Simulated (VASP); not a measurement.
Method: r2SCAN meta-GGA, VASP's PBE PAW potentials (set 64) (plane waves; VASP). Each cell was relaxed at this level, without spin-orbit coupling.

### Question
Which of these comes out without a gap?
(A) SnS2, P-3m1 (164)
(B) RuO2, P4_2/mnm (136)
(C) AgBr, Fm-3m (225)
(D) MgF2, P4_2/mnm (136)

### Answer
B, RuO2, P4_2/mnm (136). The others have gaps of 1.92 eV (SnS2, P-3m1 (164)), 8.11 eV (MgF2, P4_2/mnm (136)), 1.24 eV (AgBr, Fm-3m (225)).
